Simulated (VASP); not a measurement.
All values below come from rev-vdW-DF2, VASP's PBE PAW potentials (set 64) (plane waves; VASP).

Input for VASP

### POSCAR
```
MnAs
1
    1.8135260532    -3.1411188025     0.0000000000
    1.8135260532     3.1411188025     0.0000000000
    0.0000000000     0.0000000000     5.4375144326
Mn As
2 2
Direct
  0.0000000000   0.0000000000   0.5000000000
  0.0000000000   0.0000000000   0.0000000000
  0.3333330000   0.6666670000   0.2500000000
  0.6666670000   0.3333330000   0.7500000000
```

KPOINTS:
```
Automatic mesh
0
Gamma
11 11 7
0 0 0
```

INCAR:
```
# general
SYSTEM   = MnAs
PREC     = Accurate
ENCUT    = 520   # plane-wave cut-off (eV)
LREAL    = .FALSE.
LASPH    = .TRUE.   # aspherical one-centre terms

# electronic loop
EDIFF    = 1E-7
NELM     = 100   # most electronic steps
ALGO     = Normal   # blocked Davidson
LMAXMIX  = 4   # l cut-off of mixed one-centre charges

# smearing
ISMEAR   = -5

# functional
GGA      = MK
LUSE_VDW = .TRUE.
AGGAC    = 0.0
PARAM1   = 0.1234568
PARAM2   = 0.7114
ZAB_VDW  = -1.8867

# spin
ISPIN    = 2   # spin-polarised
MAGMOM   = 2.7 2.7 -0.1 -0.1

# ions
ISIF     = 2   # forces and stress, cell fixed

# output
LWAVE    = .FALSE.
LCHARG   = .TRUE.
LORBIT   = 11
NEDOS    = 601   # DOS grid

# other
LEFG     = .TRUE.
```

POTCAR, in this order: Mn_pv As (PBE.64 set). Program: vasp_std.

The resulting files:

### OSZICAR
```
       N       E                     dE             d eps       ncg     rms          rms(c)
DAV:   1     0.356420598925E+03    0.35642E+03   -0.19734E+04  6616   0.156E+03
DAV:   2    -0.143889906236E+01   -0.35786E+03   -0.34602E+03  6420   0.441E+02
DAV:   3    -0.221181483461E+02   -0.20679E+02   -0.20047E+02  7855   0.111E+02
DAV:   4    -0.225660435230E+02   -0.44790E+00   -0.44587E+00  6881   0.154E+01
DAV:   5    -0.225717837164E+02   -0.57402E-02   -0.57341E-02  7398   0.206E+00    0.179E+01
DAV:   6    -0.237541886038E+02   -0.11824E+01   -0.40255E+01  6696   0.655E+01    0.206E+01
DAV:   7    -0.198984723710E+02    0.38557E+01   -0.16615E+01  6539   0.456E+01    0.506E+00
DAV:   8    -0.199657362931E+02   -0.67264E-01   -0.10325E+00  6590   0.537E+00    0.275E+00
DAV:   9    -0.199489841339E+02    0.16752E-01   -0.13079E-01  6775   0.335E+00    0.882E-01
DAV:  10    -0.199497794843E+02   -0.79535E-03   -0.14017E-02  6720   0.828E-01    0.466E-01
DAV:  11    -0.199495758027E+02    0.20368E-03   -0.23989E-03  7094   0.449E-01    0.153E-01
DAV:  12    -0.199496375344E+02   -0.61732E-04   -0.36296E-04  7834   0.173E-01    0.459E-02
DAV:  13    -0.199496375657E+02   -0.31349E-07   -0.44316E-05  6981   0.428E-02    0.183E-02
DAV:  14    -0.199496411181E+02   -0.35523E-05   -0.87997E-06  6921   0.211E-02    0.866E-03
DAV:  15    -0.199496409690E+02    0.14911E-06   -0.59234E-07  6732   0.636E-03    0.246E-03
DAV:  16    -0.199496406722E+02    0.29676E-06   -0.21078E-07  4916   0.306E-03    0.139E-03
DAV:  17    -0.199496403841E+02    0.28809E-06   -0.27874E-08  3319   0.125E-03    0.442E-04
DAV:  18    -0.199496403617E+02    0.22390E-07   -0.65889E-09  3295   0.516E-04
   1 F= -.19949640E+02 E0= -.19949640E+02  d E =0.000000E+00  mag=     5.1821
```

### OUTCAR
```
------------------------ aborting loop because EDIFF is reached ----------------------------------------
  FORCE on cell =-STRESS in cart. coord.  units (eV):
  Direction    XX          YY          ZZ          XY          YZ          ZX
  --------------------------------------------------------------------------------------
  Total       -0.4471343     -0.4471342     -0.4348351      0.0000000     -0.0000000      0.0000000
  in kB      -11.5640520    -11.5640486    -11.2459618      0.0000000     -0.0000000      0.0000000
  external PRESSURE =     -11.4580208 kB  Pullay stress =       0.0000000 kB
  volume of cell :       61.95
      direct lattice vectors                 reciprocal lattice vectors
     1.813526053 -3.141118802  0.000000000     0.275705992 -0.159178952  0.000000000
     1.813526053  3.141118802  0.000000000     0.275705992  0.159178952  0.000000000
     0.000000000  0.000000000  5.437514433     0.000000000  0.000000000  0.183907558
 POSITION                                       TOTAL-FORCE (eV/Angst)
 -----------------------------------------------------------------------------------
      0.00000      0.00000      2.71876         0.000000      0.000000     -0.000000
      0.00000      0.00000      0.00000        -0.000000      0.000000     -0.000000
      1.81353      1.04704      1.35938        -0.000000     -0.000000      0.000000
      1.81353     -1.04704      4.07814         0.000000      0.000000     -0.000000
 -----------------------------------------------------------------------------------
    total drift:                                0.000000      0.000000      0.000000
  FREE ENERGIE OF THE ION-ELECTRON SYSTEM (eV)
  ---------------------------------------------------
  free  energy   TOTEN  =       -19.9496403617 eV

  energy  without entropy=      -19.9496403617  energy(sigma->0) =      -19.94964036

 total charge

# of ion       s       p       d       tot
------------------------------------------
    1        0.299   6.280   5.170  11.749
    2        0.299   6.280   5.170  11.749
    3        1.218   1.547   0.068   2.833
    4        1.218   1.547   0.068   2.833
--------------------------------------------------
tot          3.034  15.655  10.474  29.163

 magnetization (x)

# of ion       s       p       d       tot
------------------------------------------
    1        0.026   0.021   2.593   2.640
    2        0.026   0.021   2.593   2.640
    3       -0.002  -0.104   0.006  -0.100
    4       -0.002  -0.104   0.006  -0.100
--------------------------------------------------
tot          0.049  -0.166   5.198   5.081

 Electric field gradients after diagonalization (V/A^2)
 (convention: |V_zz| > |V_xx| > |V_yy|)
----------------------------------------------------------------------
 ion       V_xx      V_yy      V_zz     asymmetry (V_yy - V_xx)/ V_zz
----------------------------------------------------------------------
   1      22.246    22.234   -44.480       0.000
   2      22.246    22.234   -44.480       0.000
   3     -10.998   -10.998    21.996       0.000
   4     -10.998   -10.998    21.996       0.000
```
(Selected blocks of OUTCAR.)

For a metal the tetrahedron method with Blöchl corrections gives inexact stress and forces.

The compound is MnAs in the NiAs type structure. It was relaxed first, which changed the volume by -9 %.
